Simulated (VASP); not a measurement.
Here is a VASP 6.6.1 calculation.

INCAR

```
SYSTEM = WCl6
PREC = Accurate
ENCUT = 520
EDIFF = 1E-6
ISMEAR = 0
SIGMA = 0.01
LREAL = .FALSE.
LASPH = .TRUE.
NELM = 100
ALGO = Normal
ISIF = 2
LWAVE = .FALSE.
LCHARG = .FALSE.
GGA = PE
IVDW = 13
IBRION = 2
NSW = 60
EDIFFG = -0.01
```

The input KPOINTS:

```
regular mesh
0
G
  1 1 1
  0 0 0
```

Contents of POSCAR:

```
WCl6
1.0
   14.0000000000      0.0000000000      0.0000000000
    0.0000000000     14.3000000000      0.0000000000
    0.0000000000      0.0000000000     14.6000000000
W Cl
1 6
Direct
    0.5000000000      0.5000000000      0.5000000000
    0.6628571400      0.5000000000      0.5000000000
    0.3371428600      0.5000000000      0.5000000000
    0.5000000000      0.6594405600      0.5000000000
    0.5000000000      0.3405594400      0.5000000000
    0.5000000000      0.5000000000      0.6561643800
    0.5000000000      0.5000000000      0.3438356200
```

Potentials or basis: VASP PAW PBE potentials, release 64 (W_sv, Cl).

Launch:

```console
$ cat potpaw_PBE.64/W_sv/POTCAR potpaw_PBE.64/Cl/POTCAR > POTCAR
$ mpirun -np 1 vasp_gam > vasp.out
```

**Question.** What does it give for the gap between the frontier levels?

**Answer.** 2.14 eV.

**Question.** What does it give for the energy gained by relaxing?

**Answer.** 4.6 meV/atom.

**Question.** What does it give for the dispersion energy per atom?

**Answer.** -0.074 eV.

The path:
| step | energy change (eV) | largest force (eV/Å) | pressure (GPa) |
| --- | --- | --- | --- |
| 1 | 0.0000 | 0.4833 | 0.12 |
| 2 | -0.0325 | 0.0098 | -0.01 |

Caveat: spin-orbit coupling is left out, which moves the levels of the heavy elements. Expect the measured gap to be larger: semilocal functionals such as PBE lack the derivative discontinuity.

Cost: the PBE+D4 relaxation behind this (7 atoms in its input) took 13 min of wall time on one MPI rank of Intel Xeon Platinum 8488C (Sapphire Rapids). The host was shared with other jobs.
